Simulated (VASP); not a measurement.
Method: PBEsol GGA, VASP's PBE PAW potentials (set 64) (plane waves; VASP). For the first row: Settings: 400 eV cut-off, 7×7×4 Γ-centred mesh, tetrahedra with Blöchl corrections, potentials Al As.

| system | energy (eV/atom) |
|---|---|
| AlAs (space group P6_3mc) | -5.0272 |
| Al (fcc) | -4.0930 |
| As (a7) | -5.1080 |

The references are the elements' solids at the same level; no temperature or zero-point terms are added.

Problem. What is the formation energy per atom of AlAs?

Solution. The references average (2×(-4.0930) + 2×(-5.1080))/4 = -4.6005 eV, so the formation energy is -5.0272 − (-4.6005) = -0.427 eV/atom.
